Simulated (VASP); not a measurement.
The cell holds one BN (hex) bilayer, with vacuum along c. Ionisation potential and electron affinity count from the cell's own band edges, surface states included.

Input:

```
BN
1.0
    2.50321     0.00000     0.00000
   -1.25160     2.16784     0.00000
    0.00000     0.00000    19.85975
B N
2 2
Direct
  0.66667   0.33333   0.41393
  0.33333   0.66667   0.58607
  0.33333   0.66667   0.41378
  0.66667   0.33333   0.58622
```

Computed with r2SCAN meta-GGA, VASP's PBE PAW potentials (set 64) (plane waves; VASP 6.6.1). Run with 500 eV cut-off, 12×12×1 Γ-centred mesh, Gaussian smearing of 0.050 eV, potentials B N.

Problem. Predict its energy to cut it from the bulk, per area, ionisation potential, electron affinity, band gap (on the k-mesh).

Solution. 
The energy to cut it from the bulk, per area is 6.8 meV/Å² and the ionisation potential is 6.08 eV. The electron affinity comes out as 0.93 eV and the band gap (on the k-mesh) is 5.15 eV.

The cell is a sheet with vacuum, built from BN (hex). No dispersion correction was added to r2SCAN, which misses long-range van der Waals attraction between the layers, so the energy to cut the sheet from the bulk is too low.
